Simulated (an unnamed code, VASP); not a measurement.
# Cross-check of CF (F-CC-F chair 5 layers, AA) between VASP and the unnamed code, part 2 of 3

Wanted: the spread between two codes on one cell, functional and k mesh. Of the first pair: The structure shown is the start of the unnamed-code relaxation below; VASP solves that cell, so the two are compared at the walk's first step.

VASP 6.6.1 and the unnamed code.

So far: The starting structure; the unnamed code: relaxation, PBE with D3(BJ).

### 3. VASP: single point, PBE with D3(BJ), start cell, pair 1

Level of this step: PBE with D3(BJ); plane waves and PAW (F, C) (VASP).

The same cell, functional, mesh and smearing now go to VASP, with its own data sets.

Lines of VASP's logs that name or quote its potential files are left out.

INCAR

```
SYSTEM = CF
PREC = Accurate
ENCUT = 520
EDIFF = 1E-06
NELM = 120
ISMEAR = -1
SIGMA = 0.05
LREAL = .FALSE.
ALGO = Normal
GGA = PE
IVDW = 12
NBANDS = 75
LORBIT = 11
LWAVE = .FALSE.
LCHARG = .FALSE.
ISIF = 2
LDIPOL = .TRUE.
IDIPOL = 3
DIPOL = 0.5 0.5 0.29
LVHAR = .TRUE.
LASPH = .TRUE.
GGA_COMPAT = .FALSE.
EFERMI = MIDGAP
NELMDL = -8
KPAR = 4
```

POSCAR

```
CF
1.0
    2.5080000000      0.0000000000      0.0000000000
   -1.2540000000      2.1719920000      0.0000000000
    0.0000000000      0.0000000000     77.0666670000
F C
10 10
Direct
    0.6666664366      0.3333331032      0.1167820064
    0.3333331032      0.6666664366      0.1578719695
    0.6666664366      0.3333331032      0.1929065714
    0.3333331032      0.6666664366      0.2339965345
    0.6666664366      0.3333331032      0.2690311364
    0.3333331032      0.6666664366      0.3101211059
    0.6666664366      0.3333331032      0.3451557078
    0.3333331032      0.6666664366      0.3862456709
    0.6666664366      0.3333331032      0.4212802728
    0.3333331032      0.6666664366      0.4623702359
    0.6666664366      0.3333331032      0.1340397918
    0.3333331032      0.6666664366      0.1406141841
    0.6666664366      0.3333331032      0.2101643568
    0.3333331032      0.6666664366      0.2167387491
    0.6666664366      0.3333331032      0.2862889218
    0.3333331032      0.6666664366      0.2928633205
    0.6666664366      0.3333331032      0.3624134932
    0.3333331032      0.6666664366      0.3689878855
    0.6666664366      0.3333331032      0.4385380582
    0.3333331032      0.6666664366      0.4451124505
```

KPOINTS

```
Automatic mesh
0
Gamma
18 18 1
0 0 0
```

The projector-augmented-wave data sets are F and C (PBE family, release 64).

Command:

```console
mpirun -np 4 vasp_std
```

Numbers of over 12 decimals in the logs are rounded to 6 here.

What it wrote:

```text
[banner, memory and clock lines left out]
running    4 mpi-ranks, on    1 nodes
 distrk:  each k-point on    1 cores,    4 groups
 distr:  one band on    1 cores,    1 groups

 POSCAR found type information on POSCAR F C
 POSCAR found :  2 types and      20 ions
|                                                                             |
|               ----> ADVICE to this user running VASP <----                  |
|                                                                             |
|     You have a (more or less) 'large supercell' and for larger cells it     |
|     might be more efficient to use real-space projection operators.         |
|     Therefore, try LREAL= Auto in the INCAR file.                           |
|     Mind: For very accurate calculation, you might also keep the            |
|     reciprocal projection scheme (i.e. LREAL=.FALSE.).                      |
|                                                                             |

 LDA part: xc-table for (Slater+PW92), standard interpolation
|                                                                             |
|           W    W    AA    RRRRR   N    N  II  N    N   GGGG   !!!           |
|           W    W   A  A   R    R  NN   N  II  NN   N  G    G  !!!           |
|           W    W  A    A  R    R  N N  N  II  N N  N  G       !!!           |
|           W WW W  AAAAAA  RRRRR   N  N N  II  N  N N  G  GGG   !            |
|           WW  WW  A    A  R   R   N   NN  II  N   NN  G    G                |
|           W    W  A    A  R    R  N    N  II  N    N   GGGG   !!!           |
|                                                                             |
|     One of the lattice vectors is very long (>50 A), but AMIN is rather     |
|     large. This can spoil convergence since charge sloshing might occur     |
|     along the long lattice vector. If problems with convergence are         |
|     observed, try to decrease AMIN to a smaller value (e.g. 0.01).          |
|     Note: This warning only applies if the self-consistency cycle is        |
|     used.                                                                   |
|                                                                             |

 POSCAR, INCAR and KPOINTS ok, starting setup
 FFT: planning ... GRIDC
 FFT: planning ... GRID_SOFT
 FFT: planning ... GRID
 WAVECAR not read
 entering main loop
       N       E                     dE             d eps       ncg     rms          rms(c)
DAV:   1     0.100784256015E+04    0.10078E+04   -0.55122E+04  6054   0.127E+03
DAV:   2    -0.314303983210E+02   -0.10393E+04   -0.98260E+03  7182   0.343E+02
DAV:   3    -0.128115918508E+03   -0.96686E+02   -0.95900E+02  6772   0.110E+02
DAV:   5    -0.130043677920E+03   -0.43190E-01   -0.43110E-01  7289   0.237E+00
DAV:   6    -0.130045202514E+03   -0.15246E-02   -0.15221E-02  7179   0.424E-01
DAV:   7    -0.130045268444E+03   -0.65930E-04   -0.65858E-04  7385   0.802E-02
DAV:   8    -0.130045271777E+03   -0.33328E-05   -0.33294E-05  6867   0.168E-02    0.189E+01
DAV:   9    -0.125641417697E+03    0.44039E+01   -0.73396E+00  6262   0.126E+01    0.104E+01
DAV:  10    -0.124770802781E+03    0.87061E+00   -0.20344E+00  6697   0.621E+00    0.338E+00
DAV:  11    -0.124786553983E+03   -0.15751E-01   -0.39490E-01  7006   0.308E+00    0.911E-01
DAV:  12    -0.124782041985E+03    0.45120E-02   -0.51017E-02  6606   0.132E+00    0.417E-01
DAV:  13    -0.124782132670E+03   -0.90685E-04   -0.12580E-02  6841   0.464E-01    0.724E-02
DAV:  14    -0.124782156303E+03   -0.23633E-04   -0.25157E-04  7025   0.763E-02    0.353E-02
DAV:  15    -0.124782287510E+03   -0.13121E-03   -0.13682E-04  6583   0.577E-02    0.153E-02
DAV:  16    -0.124782306995E+03   -0.19485E-04   -0.13352E-05  6916   0.234E-02    0.537E-03
DAV:  17    -0.124782322832E+03   -0.15837E-04   -0.31455E-06  5843   0.752E-03    0.205E-03
DAV:  18    -0.124782339867E+03   -0.17035E-04   -0.32597E-07  4705   0.383E-03    0.105E-03
DAV:  19    -0.124782355086E+03   -0.15219E-04   -0.19942E-07  4710   0.285E-03    0.928E-04
DAV:  20    -0.124782373214E+03   -0.18128E-04   -0.27479E-07  4691   0.370E-03    0.830E-04
DAV:  21    -0.124782383607E+03   -0.10393E-04   -0.16226E-07  4800   0.272E-03    0.397E-04
DAV:  22    -0.124782386562E+03   -0.29550E-05   -0.11386E-07  4829   0.163E-03    0.374E-04
DAV:  23    -0.124782387347E+03   -0.78504E-06   -0.21644E-08  4501   0.719E-04
   1 F= -.12661870E+03 E0= -.12661870E+03  d E =-.136296E-13
```

From OUTCAR (step 3):

```text
ion  position               nearest neighbor table
   1  0.667  0.333  0.117-  11 1.33
   2  0.333  0.667  0.158-  12 1.33
   3  0.667  0.333  0.193-  13 1.33
   4  0.333  0.667  0.234-  14 1.33
   5  0.667  0.333  0.269-  15 1.33
   6  0.333  0.667  0.310-  16 1.33
   7  0.667  0.333  0.345-  17 1.33
   8  0.333  0.667  0.386-  18 1.33
   9  0.667  0.333  0.421-  19 1.33
  10  0.333  0.667  0.462-  20 1.33
  11  0.667  0.333  0.134-   1 1.33  12 1.53  12 1.53  12 1.53
  12  0.333  0.667  0.141-   2 1.33  11 1.53  11 1.53  11 1.53
  13  0.667  0.333  0.210-   3 1.33  14 1.53  14 1.53  14 1.53
  14  0.333  0.667  0.217-   4 1.33  13 1.53  13 1.53  13 1.53
  15  0.667  0.333  0.286-   5 1.33  16 1.53  16 1.53  16 1.53
  16  0.333  0.667  0.293-   6 1.33  15 1.53  15 1.53  15 1.53
  17  0.667  0.333  0.362-   7 1.33  18 1.53  18 1.53  18 1.53
  18  0.333  0.667  0.369-   8 1.33  17 1.53  17 1.53  17 1.53
  19  0.667  0.333  0.439-   9 1.33  20 1.53  20 1.53  20 1.53
  20  0.333  0.667  0.445-  10 1.33  19 1.53  19 1.53  19 1.53

  LATTYP: Found a hexagonal cell.
 ALAT       =     2.5080000000
 C/A-ratio  =    30.7283361244

 Subroutine GETGRP returns: Found 12 space group operations
 (whereof  6 operations were pure point group operations)

The static configuration has the point symmetry C_3v.
 The point group associated with its full space group is D_3d.

 Found     37 irreducible k-points:

   k-points           NKPTS =     37   k-points in BZ     NKDIM =     37   number of bands    NBANDS=     75

   dimension x,y,z NGX =    20 NGY =   20 NGZ =  576
   dimension x,y,z NGXF=    40 NGYF=   40 NGZF= 1152

   ENCUT  =  520.0 eV  38.22 Ry    6.18 a.u.   4.66  4.66143.29*2*pi/ulx,y,z

   NELECT =     110.0000    total number of electrons

 k-points in reciprocal lattice and weights: Automatic mesh
   0.00000000  0.00000000  0.00000000       0.003
   0.05555556  0.00000000  0.00000000       0.019
   0.11111111  0.00000000  0.00000000       0.019
   0.16666667 -0.00000000  0.00000000       0.019
   0.22222222  0.00000000  0.00000000       0.019
   0.27777778 -0.00000000  0.00000000       0.019
   0.33333333 -0.00000000  0.00000000       0.019
   0.38888889 -0.00000000  0.00000000       0.019
   0.44444444  0.00000000  0.00000000       0.019
[...]
0.33333333  0.27777778  0.00000000       0.037
   0.33333333  0.33333333  0.00000000       0.006

 dipolmoment           0.000000      0.000000      0.000002 electrons x Angstroem

 average (electrostatic) potential at core
       1 -83.6293       2 -83.6315       3 -83.6316       4 -83.6316       5 -83.6317
       6 -83.6317       7 -83.6316       8 -83.6316       9 -83.6315      10 -83.6293
      11 -59.4210      12 -59.4202      13 -59.4209      14 -59.4209      15 -59.4209
      16 -59.4209      17 -59.4209      18 -59.4209      19 -59.4201      20 -59.4209

 E-fermi :  -1.8351

 k-point     1 :       0.0000    0.0000    0.0000
  band No.  band energies     occupation
    ...
     51      -3.3409      2.00000
     52      -3.3381      2.00000
     53      -3.3381      2.00000
     54      -3.3366      2.00000
     55      -3.3366      2.00000
     56      -0.3335      0.00000
     57      -0.2360      0.00000
     58      -0.0914      0.00000
     59       0.0678      0.00000
     60       0.1948      0.00000
    ...

 k-point     2 :       0.0556    0.0000    0.0000
  band No.  band energies     occupation
    ...
     51      -3.4380      2.00000
     52      -3.4352      2.00000
     53      -3.4317      2.00000
     54      -3.4287      2.00000
     55      -3.4269      2.00000
     56      -0.1387      0.00000
     57      -0.0415      0.00000
     58       0.1033      0.00000
     59       0.2636      0.00000
     60       0.3920      0.00000
    ...

 k-point     3 :       0.1111    0.0000    0.0000
  band No.  band energies     occupation
    ...
     51      -3.6726      2.00000
     52      -3.6690      2.00000
     53      -3.6645      2.00000
     54      -3.6605      2.00000
     55      -3.6580      2.00000
     56       0.3179      0.00000
     57       0.4110      0.00000
     58       0.5508      0.00000
     59       0.7068      0.00000
     60       0.8329      0.00000
    ...

 Edisp (eV)   -1.83631

  Total      18.68631    18.68631    30.32997     0.00000     0.00000    -0.00000
  in kB      71.31514    71.31515   115.75248     0.00000     0.00000    -0.00000
  external pressure =       86.13 kB  Pullay stress =        0.00 kB

  energy-cutoff  :      520.00
  volume of cell :      419.81
      direct lattice vectors                 reciprocal lattice vectors
     2.508000000  0.000000000  0.000000000     0.398724083  0.230203426  0.000000000
    -1.254000000  2.171992000  0.000000000     0.000000000  0.460406852  0.000000000
     0.000000000  0.000000000 77.066667000     0.000000000  0.000000000  0.012975778

 POSITION                                       TOTAL-FORCE (eV/Angst)
 -----------------------------------------------------------------------------------
      1.25400      0.72400      9.00000         0.000000      0.000000     -2.213970
     -0.00000      1.44799     12.16667         0.000000      0.000000      2.196381
      1.25400      0.72400     14.86667         0.000000      0.000000     -2.194324
     -0.00000      1.44799     18.03333         0.000000      0.000000      2.195831
      1.25400      0.72400     20.73333         0.000000      0.000000     -2.196326
     -0.00000      1.44799     23.90000        -0.000000      0.000000      2.196326
      1.25400      0.72400     26.60000         0.000000      0.000000     -2.195831
     -0.00000      1.44799     29.76667        -0.000000      0.000000      2.194324
      1.25400      0.72400     32.46667         0.000000      0.000000     -2.196381
     -0.00000      1.44799     35.63333         0.000000      0.000000      2.213970
      1.25400      0.72400     10.33000        -0.000000      0.000000      1.582475
     -0.00000      1.44799     10.83667        -0.000000      0.000000     -1.567801
      1.25400      0.72400     16.19667         0.000000      0.000000      1.574584
     -0.00000      1.44799     16.70333        -0.000000     -0.000000     -1.573941
      1.25400      0.72400     22.06333         0.000000     -0.000000      1.574305
     -0.00000      1.44799     22.57000        -0.000000      0.000000     -1.574305
      1.25400      0.72400     27.93000         0.000000      0.000000      1.573941
     -0.00000      1.44799     28.43667         0.000000     -0.000000     -1.574584
      1.25400      0.72400     33.79667         0.000000     -0.000000      1.567801
     -0.00000      1.44799     34.30333         0.000000     -0.000000     -1.582475
 -----------------------------------------------------------------------------------
    total drift:                                0.006196      0.010731      0.000121

  FREE ENERGIE OF THE ION-ELECTRON SYSTEM (eV)
  ---------------------------------------------------
  free  energy   TOTEN  =      -126.6186960050 eV

  energy  without entropy=     -126.6186960050  energy(sigma->0) =     -126.61869600

 vacuum level on the upper side and lower side of the slab         3.912         3.912

 total charge
# of ion       s       p       d       tot
------------------------------------------
    1        1.754   4.407   0.000   6.161
    2        1.754   4.407   0.000   6.162
    3        1.754   4.407   0.000   6.162
    4        1.754   4.407   0.000   6.162
    5        1.754   4.407   0.000   6.162
    6        1.754   4.407   0.000   6.162
    7        1.754   4.407   0.000   6.162
    8        1.754   4.407   0.000   6.162
    9        1.754   4.407   0.000   6.162
   10        1.754   4.407   0.000   6.161
   11        0.840   1.731   0.000   2.571
   12        0.840   1.731   0.000   2.571
   13        0.840   1.731   0.000   2.571
   14        0.840   1.731   0.000   2.571
   15        0.840   1.731   0.000   2.571
   16        0.840   1.731   0.000   2.571
   17        0.840   1.731   0.000   2.571
   18        0.840   1.731   0.000   2.571
   19        0.840   1.731   0.000   2.571
   20        0.840   1.731   0.000   2.571
--------------------------------------------------
tot         25.940  61.385   0.000  87.325

[... 3 further parts left out ...]
```

### 4. Differences

Known differences besides the potentials themselves: the unnamed code cuts the interaction across the vacuum, VASP repeats the sheet with a dipole correction (LDIPOL); the unnamed code takes its cutoff from its data sets, VASP runs at 520 eV. Total energies have different zeros and are not compared.

Forces on 8 of the 20 atoms, those with the largest forces and the largest differences (eV/Å; atoms numbered as in POSCAR):

| atom | unnamed code x, y, z | VASP x, y, z |
| --- | --- | --- |
| F1 | 0.000, 0.000, -1.754 | 0.000, 0.000, -2.214 |
| F2 | 0.000, 0.000, 1.738 | 0.000, 0.000, 2.196 |
| F4 | 0.000, 0.000, 1.736 | 0.000, 0.000, 2.196 |
| F5 | 0.000, 0.000, -1.736 | 0.000, 0.000, -2.196 |
| F6 | 0.000, 0.000, 1.736 | 0.000, 0.000, 2.196 |
| F7 | 0.000, 0.000, -1.736 | 0.000, 0.000, -2.196 |
| F9 | 0.000, 0.000, -1.738 | 0.000, 0.000, -2.196 |
| F10 | 0.000, 0.000, 1.754 | 0.000, 0.000, 2.214 |

The forces differ by 246 meV/Å r.m.s., which is 22.3 % of the r.m.s. force of 1.104 eV/Å (both taken over all components). Where the cell holds vacuum, a pressure given here is an average over it and none of the material.

### 5. The unnamed code: relaxation, PBE with D3(BJ)

This run makes the geometry at which the two programs are then compared.

The structure compared here is the end of the unnamed-code relaxation.

This is the run of step 2 again, met here at its other cell.

[end of part 2 of 3]

[Lines on the potential files, build, host, timing and source positions are cut from VASP's logs without a mark.]

[Logs are printed without paths, hosts, clocks, repeated set-up lines and the standing remarks that a program may print on its own settings, such as how far it seeks lower states.]

[Hosts, paths, dates, database ids (printed as entryN), source tags and the programs' standing remarks are cut or masked in the printed files.]

[VASP runs that did not converge can be left out without a line of their own.]
